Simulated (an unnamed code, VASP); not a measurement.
One calculation of SiPdPt3, two programs

INCAR

```
SYSTEM = SiPdPt3
PREC     = Accurate       ! precision mode
ENCUT    = 600            ! plane-wave cutoff, eV
EDIFF    = 1E-7           ! SCF threshold, eV
ISMEAR   = 0              ! smearing method
SIGMA    = 0.1            ! smearing width, eV
LREAL    = .False.        ! projectors in reciprocal space
LASPH    = .True.         ! aspherical terms in the spheres
NELM     = 80             ! most SCF steps
ALGO     = Fast           ! electronic algorithm
ISIF     = 3              ! what is computed and relaxed
LWAVE    = .False.        ! write WAVECAR
LCHARG   = .False.        ! write CHGCAR
GGA      = PE             ! functional
IBRION   = 2              ! ionic algorithm
NSW      = 100            ! ionic steps
EDIFFG   = -0.01          ! ionic threshold
```

Contents of KPOINTS:

```
regular mesh
0
Gamma
  8 8 8
  0 0 0
```

Contents of POSCAR:

```
SiPdPt3
1.0
    4.8174176098      0.0000000000      0.0000000000
    0.0000000000      4.8174176098      0.0000000000
    0.0000000000      0.0000000000      4.8174176098
Si Pd Pt
1 1 3
Direct
    0.0000000000      0.0000000000      0.0000000000
    0.5000000000      0.5000000000      0.5000000000
    0.0000000000      0.5000000000      0.5000000000
    0.5000000000      0.0000000000      0.5000000000
    0.5000000000      0.5000000000      0.0000000000
```

Input for the unnamed code:

```yaml
crystal:
  lattice:
    - [4.8174176098, 0.0, 0.0]
    - [0.0, 4.8174176098, 0.0]
    - [0.0, 0.0, 4.8174176098]
  atoms:
    - { symbol: Si, position: [0.0, 0.0, 0.0] }
    - { symbol: Pd, position: [0.5, 0.5, 0.5] }
    - { symbol: Pt, position: [0.0, 0.5, 0.5] }
    - { symbol: Pt, position: [0.5, 0.0, 0.5] }
    - { symbol: Pt, position: [0.5, 0.5, 0.0] }
basis:
  ecutwfc: 420
kpoints:
  mp_grid: { grid: [8, 8, 8] }
hamiltonian:
  xc: pbe
scf:
  occupations: { method: gaussian, width: 0.1 }
output:
  forces: true
  stress: true
  eigenvalues: true
  write_density: true
  write_potential: true
  elf: true
  volumetric_format: npy
relax:
  adjacent_minimum: "off"
  f_tol: 0.01
  max_steps: 80
  cell: { stress_tol: 0.05 }
```

Change from the starting cell: species swapped into the SmBPd3 type (Pm-3m, No. 221).

Alike in both runs: task relaxation of cell and atoms; functional PBE; k mesh 8 × 8 × 8; occupations gaussian, width 0.1 eV; no spin polarisation.

|  | VASP | unnamed code |
| --- | --- | --- |
| version | VASP 6.6.1 | unnamed code |
| potentials or method | VASP PAW PBE potentials, release 64 (Si, Pd, Pt) | scalar-relativistic, plane waves, PAW |
| plane-wave cutoff (eV) | 600 | 420 |
| valence electrons in the cell | 44 | 76 |

```tsv
	VASP	unnamed code	unnamed code less VASP
gap on the k mesh at the Fermi level, each at its own relaxed structure (eV)	none	none	-
relaxed volume (Å³/atom)	22.31	22.40	+0.086
relaxed cell length with the largest relative difference (Å)	4.814	4.820	+0.0061
```

A gap of «none» marks a metal or a gap that the smearing closes. The two sets of potentials don't hold the same shells in valence.

Spin-orbit coupling is left out, which matters for the levels of Pt.

Run times:

- unnamed code: 17 s of wall time on 1 thread of an Intel Xeon 6975P-C (Granite Rapids), started by `dft run input.yaml --threads 1 --pin off --max-ram 2560MiB --backend cpu --events-out ev --progress --plain --runs-dir out`.

Each run was timed once on a shared host, so it is rough. The unnamed code's time covers its whole relaxation, of 3 steps. The unnamed code was a development build.
